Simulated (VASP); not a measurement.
# A VASP 6.6.1 single-point calculation on LaP

INCAR

```
LCHARG = .FALSE.
IBRION = -1
IVDW = 20
NSW = 0
LWAVE = .FALSE.
ENCUT = 520
LREAL = .FALSE.
EDIFF = 1E-7
NELM = 97
PREC = Accurate
SIGMA = 0.02
GGA = PE
ISMEAR = -1
LASPH = .FALSE.
ISIF = 2
NBANDS = 15
```

KPOINTS

```
KPOINTS created by Atomic Simulation Environment
0
Gamma
8 8 8
0 0 0
```

POSCAR

```
La P
 1.0000000000000000
     0.0000000000000000    3.0374441022999998    3.0374441022999998
     3.0678185434000000    0.0000000000000000    3.0374441022999998
     3.0678185434000000    3.0374441022999998    0.0000000000000000
 La  P
   1   1
Cartesian
  0.0000000000000000  0.0000000000000000  0.0000000000000000
  3.0678185434000000  3.0374441022999998  3.0374441022999998
```

The recommended PBE PAW datasets give the neutral cell 16 valence electrons.

Command

```
mpirun -np 1 vasp_std
```

Standard output (part)

```
POSCAR found type information on POSCAR LaP
 POSCAR found :  2 types and       2 ions
|     EEEEEEE  RRRRRR   RRRRRR   OOOOOOO  RRRRRR      ###     ###     ###     |
|     E        R     R  R     R  O     O  R     R     ###     ###     ###     |
|     E        R     R  R     R  O     O  R     R     ###     ###     ###     |
|     EEEEE    RRRRRR   RRRRRR   O     O  RRRRRR       #       #       #      |
|     E        R    R   R    R   O     O  R    R      ###     ###     ###     |
|     EEEEEEE  R     R  R     R  OOOOOOO  R     R     ###     ###     ###     |
|     Error: missing parameters C6 for the following elements: La.            |
|     Use flag VDW_C6 or VDW_C6au to define C6 for each atomic type in        |
|     POSCAR!                                                                 |
|       ---->  I REFUSE TO CONTINUE WITH THIS SICK JOB ... BYE!!! <----       |
```

VASP stopped before the first electronic step.

The run took about 0.8 s on one core of a shared host (Intel Xeon Platinum 8488C).
